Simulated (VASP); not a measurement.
Output of a VASP run:

### OUTCAR
```
 ion  position               nearest neighbor table
   1  0.000  0.000  0.000-   2 2.53   3 2.53   3 2.53   2 2.53   2 2.53   3 2.53
   2  0.667  0.333  0.764-   1 2.53   1 2.53   1 2.53
   3  0.333  0.667  0.236-   1 2.53   1 2.53   1 2.53
  LATTYP: Found a hexagonal cell.
 ALAT       =     3.6170940000
 C/A-ratio  =     1.6637709719
 Subroutine PRICEL returns:
 Original cell was already a primitive cell.
 Subroutine GETGRP returns: Found 12 space group operations
The static configuration has the point symmetry D_3d.
The dynamic configuration has the point symmetry D_3d.
The overall configuration has the point symmetry D_3d.
 Subroutine INISYM returns: Found 12 space group operations
 Subroutine IBZKPT returns following result:
 Found     28 irreducible k-points:

 Following reciprocal coordinates:
            Coordinates               Weight
  0.000000  0.000000  0.000000      1.000000
  0.142857  0.000000  0.000000      6.000000
  0.285714  0.000000  0.000000      6.000000
  0.428571  0.000000  0.000000      6.000000
  0.142857  0.142857  0.000000      6.000000
  0.285714  0.142857  0.000000     12.000000
  0.428571  0.142857  0.000000      6.000000
  0.285714  0.285714  0.000000      6.000000
  0.000000  0.000000  0.250000      2.000000
  0.142857  0.000000  0.250000      6.000000
  0.000000  0.142857  0.250000      6.000000
  0.285714  0.000000  0.250000      6.000000
  0.000000  0.285714  0.250000      6.000000
  0.428571  0.000000  0.250000      6.000000
  0.000000  0.428571  0.250000      6.000000
  0.142857  0.142857  0.250000     12.000000
  0.285714  0.142857  0.250000     12.000000
 -0.142857  0.428571  0.250000     12.000000
  0.428571  0.142857  0.250000     12.000000
  0.285714  0.285714  0.250000     12.000000
  0.000000  0.000000  0.500000      1.000000
  0.142857  0.000000  0.500000      6.000000
  0.285714  0.000000  0.500000      6.000000
  0.428571  0.000000  0.500000      6.000000
  0.142857  0.142857  0.500000      6.000000
  0.285714  0.142857  0.500000     12.000000
  0.428571  0.142857  0.500000      6.000000
  0.285714  0.285714  0.500000      6.000000
   k-points           NKPTS =     28   k-points in BZ     NKDIM =     28   number of bands    NBANDS=     30
   number of dos      NEDOS =    301   number of ions     NIONS =      3
   total plane-waves  NPLWV =  14400
   dimension x,y,z NGX =    20 NGY =   20 NGZ =   36
   dimension x,y,z NGXF=    40 NGYF=   40 NGZF=   72
   ions per type =               1   2
   PREC   = accura    normal or accurate (medium, high low for compatibility)
   ISTART =      0    job   : 0-new  1-cont  2-samecut
   ICHARG =      2    charge: 1-file 2-atom 10-const
   ISPIN  =      1    spin polarized calculation?
   LNONCOLLINEAR =      T non collinear calculations
   LSORBIT =      T    spin-orbit coupling
   INIWAV =      1    electr: 0-lowe 1-rand  2-diag
   ENCUT  =  300.0 eV  22.05 Ry    4.70 a.u.   5.11  5.11  8.50*2*pi/ulx,y,z
   NELM   =    100;   NELMIN=  2; NELMDL= -5     # of ELM steps
   EDIFF  = 0.1E-05   stopping-criterion for ELM
   LREAL  =      F    real-space projection
   NLSPLINE    = F    spline interpolate recip. space projectors
   LMAXMIX     =    6 max onsite mixed and CHGCAR
   VOSKOWN=      0    Vosko Wilk Nusair interpolation
   EDIFFG = 0.1E-04   stopping-criterion for IOM
   NSW    =      0    number of steps for IOM
   NBLOCK =      1;   KBLOCK =      1    inner block; outer block
   IBRION =     -1    ionic relax: 0-MD 1-quasi-New 2-CG
   NFREE  =      0    steps in history (QN), initial steepest desc. (CG)
   ISIF   =      2    stress and relaxation
   ISYM   =      2    0-nonsym 1-usesym 2-fastsym
   TEIN   =    0.0    initial temperature
   TEBEG  =    0.0;   TEEND  =   0.0 temperature during run
   SMASS  =  -3.00    Nose mass-parameter (am)
   PSTRESS=    0.0 pullay stress
   NELECT =      22.0000    total number of electrons
   EFERMI =   0.00;   METHOD = LEGACY
...
```

**OSZICAR**
```
       N       E                     dE             d eps       ncg     rms          rms(c)
DAV:   1     0.846731723905E+02    0.84673E+02   -0.81473E+03  1888   0.853E+02
DAV:   2    -0.192248512702E+02   -0.10390E+03   -0.10027E+03  2166   0.233E+02
DAV:   3    -0.252077695490E+02   -0.59829E+01   -0.59380E+01  2088   0.513E+01
DAV:   4    -0.253227981496E+02   -0.11503E+00   -0.11487E+00  2196   0.820E+00
DAV:   5    -0.253250560325E+02   -0.22579E-02   -0.22574E-02  2160   0.108E+00    0.574E+01
DAV:   6    -0.236199327850E+02    0.17051E+01   -0.46945E+00  1866   0.120E+01    0.395E+01
DAV:   7    -0.235289643018E+02    0.90968E-01   -0.10241E+00  2166   0.680E+00    0.190E+01
DAV:   8    -0.235548003830E+02   -0.25836E-01   -0.12407E-01  2178   0.212E+00    0.308E+00
DAV:   9    -0.235255130713E+02    0.29287E-01   -0.10566E-01  1940   0.197E+00    0.886E-01
DAV:  10    -0.235256745030E+02   -0.16143E-03   -0.14044E-02  2156   0.751E-01    0.502E-01
DAV:  11    -0.235256711951E+02    0.33080E-05   -0.52562E-04  2032   0.143E-01    0.122E-01
DAV:  12    -0.235256930036E+02   -0.21809E-04   -0.29693E-05  2118   0.391E-02    0.737E-02
DAV:  13    -0.235257071797E+02   -0.14176E-04   -0.20061E-05  2010   0.302E-02    0.664E-02
DAV:  14    -0.235257068344E+02    0.34529E-06   -0.78033E-06  2168   0.180E-02
   1 F= -.23525707E+02 E0= -.23525707E+02  d E =-.212688E-16  mag=    -0.0000     0.0000     0.0000
```

**OUTCAR**
```
------------------------ aborting loop because EDIFF is reached ----------------------------------------
  FORCE on cell =-STRESS in cart. coord.  units (eV):
  Direction    XX          YY          ZZ          XY          YZ          ZX
  --------------------------------------------------------------------------------------
  Total        1.1685625      1.1685623      1.4117819      0.0000000      0.0000000      0.0000000
  in kB       27.4573744     27.4573692     33.1722309      0.0000000      0.0000000      0.0000000
  external PRESSURE =      29.3623248 kB  Pullay stress =       0.0000000 kB
  volume of cell :       68.19
      direct lattice vectors                 reciprocal lattice vectors
     3.617094000  0.000000000  0.000000000     0.276465030  0.159617174  0.000000000
    -1.808547000  3.132495000  0.000000000     0.000000000  0.319234348  0.000000000
     0.000000000  0.000000000  6.018016000     0.000000000  0.000000000  0.166167720
  FREE ENERGIE OF THE ION-ELECTRON SYSTEM (eV)
  ---------------------------------------------------
  free  energy   TOTEN  =       -23.5257068344 eV

  energy  without entropy=      -23.5257068344  energy(sigma->0) =      -23.52570683

 total charge

# of ion       s       p       d       tot
------------------------------------------
    1        0.315   6.593   1.477   8.385
    2        1.341   2.446   0.000   3.788
    3        1.341   2.446   0.000   3.788
--------------------------------------------------
tot          2.997  11.485   1.477  15.960

 magnetization (x)

# of ion       s       p       d       tot
------------------------------------------
    1       -0.000   0.000   0.000  -0.000
    2        0.000   0.000   0.000   0.000
    3        0.000   0.000   0.000   0.000
--------------------------------------------------
tot         -0.000   0.000   0.000  -0.000

 magnetization (y)

# of ion       s       p       d       tot
------------------------------------------
    1        0.000  -0.000   0.000   0.000
    2        0.000   0.000   0.000   0.000
    3        0.000   0.000   0.000   0.000
--------------------------------------------------
tot          0.000  -0.000   0.000   0.000

 magnetization (z)

# of ion       s       p       d       tot
------------------------------------------
    1        0.000   0.000   0.000   0.000
    2        0.000   0.000   0.000   0.000
    3        0.000   0.000   0.000   0.000
--------------------------------------------------
tot          0.000   0.000   0.000   0.000

 Ion:    1  E_soc:     -1.2803384

 Ion:    2  E_soc:     -0.0030007

 Ion:    3  E_soc:     -0.0030007
```
(Selected blocks of OUTCAR.)

POSCAR:
```
HfS2
1
    3.6170940000     0.0000000000     0.0000000000
   -1.8085470000     3.1324950000     0.0000000000
    0.0000000000     0.0000000000     6.0180160000
Hf S
1 2
Direct
  0.0000000000   0.0000000000   0.0000000000
  0.6666670000   0.3333330000   0.7639500000
  0.3333330000   0.6666670000   0.2360500000
```

Problem. Reconstruct the remaining input files.

Solution. One answer among several that fit: the input of the run itself, PBE GGA with spin-orbit coupling, plane waves, VASP's PBE PAW potentials (set 64).

### INCAR
```
MAGMOM  =  0.0 0.0 0.0 0.0 0.0 0.0 0.0 0.0 0.0
LREAL  =  .False.
EDIFF  =  1E-6
LCHARG  =  .False.
NELM  =  100
ALGO  =  Normal
LNONCOLLINEAR  =  .True.
ENCUT  =  300   ! plane-wave cut-off (eV)
ISIF  =  2   ! forces and stress, cell fixed
GGA_COMPAT  =  .False.
LASPH  =  .True.   ! aspherical one-centre terms
LORBIT  =  11   ! lm-projected
LSORBIT  =  .True.
LWAVE  =  .False.
LMAXMIX  =  6   ! l cut-off of mixed one-centre charges
SIGMA  =  0.01   ! width (eV)
PREC  =  Accurate
GGA  =  PE   ! PBE
SYSTEM  =  HfS2
ISMEAR  =  0
```

File KPOINTS:
```
K-points
0
Gamma
7 7 4
0 0 0
```

POTCAR, in this order: Hf_pv S (PBE.64 set). Program: vasp_ncl.

At this cut-off the stress carries a Pulay error, which pulls relaxed volumes low.

The structure comes from a computed database's HfS2 entry; how it stands against other phases isn't given here. The cell was not relaxed at this level. The run is one of a series of settings (GGA_COMPAT = .FALSE., LNONCOLLINEAR = .TRUE., LSORBIT = .TRUE., MAGMOM = 0.0 0.0 0.0 0.0 0.0 0.0 0.0 0.0 0.0, program vasp_ncl against the base run), some of them coarse on purpose.
